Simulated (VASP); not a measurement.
OSZICAR of a VASP run on HfS2 (1T layered):

**OSZICAR**
```
       N       E                     dE             d eps       ncg     rms          rms(c)
DAV:   1     0.805792801304E+02    0.80579E+02   -0.97960E+03   848   0.106E+03
DAV:   2    -0.211269960030E+02   -0.10171E+03   -0.99359E+02  1127   0.234E+02
DAV:   3    -0.256295223791E+02   -0.45025E+01   -0.44962E+01  1134   0.467E+01
DAV:   4    -0.256833996904E+02   -0.53877E-01   -0.53867E-01  1099   0.597E+00
DAV:   5    -0.256845887682E+02   -0.11891E-02   -0.11889E-02  1176   0.799E-01    0.524E+01
DAV:   6    -0.241785778227E+02    0.15060E+01   -0.48881E+00  1001   0.112E+01    0.381E+01
DAV:   7    -0.241163095107E+02    0.62268E-01   -0.16751E+00  1127   0.818E+00    0.327E+00
DAV:   8    -0.240598614178E+02    0.56448E-01   -0.26255E-01  1022   0.332E+00    0.190E+00
DAV:   9    -0.240568242997E+02    0.30371E-02   -0.31790E-02  1170   0.114E+00    0.819E-01
DAV:  10    -0.240568465830E+02   -0.22283E-04   -0.27963E-03  1106   0.317E-01    0.326E-01
DAV:  11    -0.240569184314E+02   -0.71848E-04   -0.60659E-04  1092   0.147E-01    0.416E-01
DAV:  12    -0.240568634562E+02    0.54975E-04   -0.21730E-04  1043   0.828E-02    0.575E-02
DAV:  13    -0.240568646639E+02   -0.12076E-05   -0.97897E-06  1243   0.233E-02    0.451E-03
DAV:  14    -0.240568647910E+02   -0.12711E-06   -0.46089E-07   791   0.487E-03
   1 F= -.24056865E+02 E0= -.24056865E+02  d E =-.240569E+02
       N       E                     dE             d eps       ncg     rms          rms(c)
DAV:   1    -0.240594852017E+02   -0.26205E-02   -0.10176E-01   854   0.227E+00    0.709E-01
DAV:   2    -0.240578613339E+02    0.16239E-02   -0.68462E-03  1064   0.539E-01    0.182E-01
DAV:   3    -0.240575806166E+02    0.28072E-03   -0.54884E-04  1113   0.154E-01    0.744E-02
DAV:   4    -0.240575151209E+02    0.65496E-04   -0.18943E-04  1078   0.962E-02    0.714E-02
DAV:   5    -0.240575126159E+02    0.25050E-05   -0.98703E-06  1134   0.232E-02    0.577E-02
DAV:   6    -0.240575124416E+02    0.17428E-06   -0.40200E-06  1043   0.117E-02
   2 F= -.24057512E+02 E0= -.24057512E+02  d E =-.647651E-03
       N       E                     dE             d eps       ncg     rms          rms(c)
DAV:   1    -0.240575727605E+02   -0.60145E-04   -0.26558E-03   868   0.368E-01    0.109E-01
DAV:   2    -0.240575312142E+02    0.41546E-04   -0.17745E-04  1092   0.870E-02    0.263E-02
DAV:   3    -0.240575239012E+02    0.73130E-05   -0.13737E-05  1078   0.245E-02    0.119E-02
DAV:   4    -0.240575222009E+02    0.17003E-05   -0.51757E-06  1113   0.159E-02    0.111E-02
DAV:   5    -0.240575221448E+02    0.56103E-07   -0.23734E-07   546   0.378E-03
   3 F= -.24057522E+02 E0= -.24057522E+02  d E =-.657354E-03
       N       E                     dE             d eps       ncg     rms          rms(c)
DAV:   1    -0.240593923871E+02   -0.18702E-02   -0.67762E-02   847   0.184E+00    0.312E-01
DAV:   2    -0.240582159779E+02    0.11764E-02   -0.32161E-03  1022   0.408E-01    0.138E-01
DAV:   3    -0.240579723063E+02    0.24367E-03   -0.55750E-04  1112   0.141E-01    0.681E-02
DAV:   4    -0.240579129614E+02    0.59345E-04   -0.10131E-04  1155   0.640E-02    0.511E-02
DAV:   5    -0.240579055327E+02    0.74287E-05   -0.12285E-05  1088   0.236E-02    0.346E-02
DAV:   6    -0.240579041357E+02    0.13970E-05   -0.24180E-06   849   0.109E-02    0.690E-03
DAV:   7    -0.240579041049E+02    0.30861E-07   -0.41870E-07   567   0.436E-03
   4 F= -.24057904E+02 E0= -.24057904E+02  d E =-.381960E-03
       N       E                     dE             d eps       ncg     rms          rms(c)
DAV:   1    -0.240580763592E+02   -0.17222E-03   -0.68680E-03   854   0.585E-01    0.983E-02
DAV:   2    -0.240579579969E+02    0.11836E-03   -0.32657E-04  1022   0.130E-01    0.442E-02
DAV:   3    -0.240579337149E+02    0.24282E-04   -0.56164E-05  1098   0.447E-02    0.217E-02
DAV:   4    -0.240579276186E+02    0.60964E-05   -0.10113E-05  1148   0.202E-02    0.161E-02
DAV:   5    -0.240579265607E+02    0.10579E-05   -0.10898E-06   574   0.754E-03    0.990E-03
DAV:   6    -0.240579261673E+02    0.39331E-06   -0.41328E-07   497   0.488E-03
   5 F= -.24057926E+02 E0= -.24057926E+02  d E =-.404023E-03
       N       E                     dE             d eps       ncg     rms          rms(c)
DAV:   1    -0.240582321311E+02   -0.30557E-03   -0.12958E-02   854   0.698E-01    0.108E-01
DAV:   2    -0.240581457879E+02    0.86343E-04   -0.64588E-04   861   0.187E-01    0.716E-02
DAV:   3    -0.240581180178E+02    0.27770E-04   -0.37275E-05  1043   0.430E-02    0.364E-02
DAV:   4    -0.240581035224E+02    0.14495E-04   -0.32899E-05  1043   0.373E-02    0.123E-02
DAV:   5    -0.240581024758E+02    0.10466E-05   -0.19043E-06   883   0.110E-02    0.102E-02
DAV:   6    -0.240581019752E+02    0.50059E-06   -0.60731E-07   476   0.626E-03
   6 F= -.24058102E+02 E0= -.24058102E+02  d E =-.175808E-03
       N       E                     dE             d eps       ncg     rms          rms(c)
DAV:   1    -0.240596902637E+02   -0.15878E-02   -0.11622E-01   840   0.209E+00    0.330E-01
DAV:   2    -0.240589207698E+02    0.76949E-03   -0.58176E-03   861   0.562E-01    0.216E-01
DAV:   3    -0.240586695070E+02    0.25126E-03   -0.32990E-04  1050   0.128E-01    0.111E-01
DAV:   4    -0.240585371719E+02    0.13234E-03   -0.30230E-04  1036   0.113E-01    0.366E-02
DAV:   5    -0.240585307607E+02    0.64112E-05   -0.19552E-05  1252   0.335E-02    0.330E-02
DAV:   6    -0.240585290834E+02    0.16773E-05   -0.29684E-06   951   0.119E-02    0.103E-02
DAV:   7    -0.240585287634E+02    0.31999E-06   -0.34710E-07   483   0.440E-03
   7 F= -.24058529E+02 E0= -.24058529E+02  d E =-.602596E-03
       N       E                     dE             d eps       ncg     rms          rms(c)
DAV:   1    -0.240635492016E+02   -0.50201E-02   -0.46341E-01   840   0.418E+00    0.666E-01
DAV:   2    -0.240605150262E+02    0.30342E-02   -0.23152E-02   847   0.112E+00    0.434E-01
DAV:   3    -0.240595139931E+02    0.10010E-02   -0.12914E-03  1043   0.254E-01    0.226E-01
DAV:   4    -0.240589756206E+02    0.53837E-03   -0.12377E-03  1036   0.227E-01    0.722E-02
DAV:   5    -0.240589531723E+02    0.22448E-04   -0.79652E-05  1243   0.676E-02    0.649E-02
DAV:   6    -0.240589497646E+02    0.34077E-05   -0.12246E-05  1024   0.241E-02    0.222E-02
DAV:   7    -0.240589490245E+02    0.74019E-06   -0.14167E-06   665   0.872E-03
   8 F= -.24058949E+02 E0= -.24058949E+02  d E =-.102286E-02
       N       E                     dE             d eps       ncg     rms          rms(c)
DAV:   1    -0.240593155755E+02   -0.36581E-03   -0.58178E-02   840   0.152E+00    0.472E-01
DAV:   2    -0.240590678311E+02    0.24774E-03   -0.35273E-03   959   0.400E-01    0.186E-01
DAV:   3    -0.240590007307E+02    0.67100E-04   -0.20086E-04  1065   0.908E-02    0.558E-02
DAV:   4    -0.240589899444E+02    0.10786E-04   -0.53158E-05  1081   0.478E-02    0.378E-02
DAV:   5    -0.240589891588E+02    0.78562E-06   -0.43946E-06  1085   0.142E-02
   9 F= -.24058989E+02 E0= -.24058989E+02  d E =-.401343E-04
       N       E                     dE             d eps       ncg     rms          rms(c)
DAV:   1    -0.240591036009E+02   -0.11366E-03   -0.10725E-02   840   0.650E-01    0.202E-01
DAV:   2    -0.240590568147E+02    0.46786E-04   -0.64412E-04   952   0.171E-01    0.814E-02
DAV:   3    -0.240590442784E+02    0.12536E-04   -0.37468E-05  1051   0.389E-02    0.239E-02
DAV:   4    -0.240590419547E+02    0.23236E-05   -0.98639E-06  1081   0.205E-02    0.162E-02
DAV:   5    -0.240590416568E+02    0.29798E-06   -0.75411E-07   476   0.614E-03
  10 F= -.24059042E+02 E0= -.24059042E+02  d E =-.926323E-04
       N       E                     dE             d eps       ncg     rms          rms(c)
DAV:   1    -0.240593264836E+02   -0.28453E-03   -0.15083E-02   840   0.819E-01    0.972E-02
DAV:   2    -0.240591389573E+02    0.18753E-03   -0.80609E-04  1001   0.201E-01    0.723E-02
DAV:   3    -0.240591069584E+02    0.31999E-04   -0.76693E-05  1128   0.518E-02    0.311E-02
DAV:   4    -0.240590961465E+02    0.10812E-04   -0.14990E-05  1099   0.227E-02    0.145E-02
DAV:   5    -0.240590933021E+02    0.28444E-05   -0.53593E-06  1036   0.145E-02    0.778E-03
DAV:   6    -0.240590929755E+02    0.32663E-06   -0.49904E-07   476   0.529E-03
  11 F= -.24059093E+02 E0= -.24059093E+02  d E =-.513187E-04
```

Which electronic solver shows in the log?

It is blocked Davidson (ALGO = Normal, or the opening steps of other solvers). The INCAR had ALGO = Normal.

Can the final energy be trusted as converged?

Self-consistency was reached. It stopped with EDIFF = 1E-6, NELM = 100, NSW = 60 and EDIFFG = -0.02 after 11 ionic steps (PBEsol GGA, plane waves, VASP's PBE PAW potentials (set 64)). Without a dispersion term in the relaxation, distances and binding between the weakly bound layers, chains or molecules are unreliable, and so is what depends on them.

The compound is HfS2 in the 1T layered structure. This run relaxes it. Symmetry was kept, so distortions that lower it aren't found. The start is the result of an earlier pass.
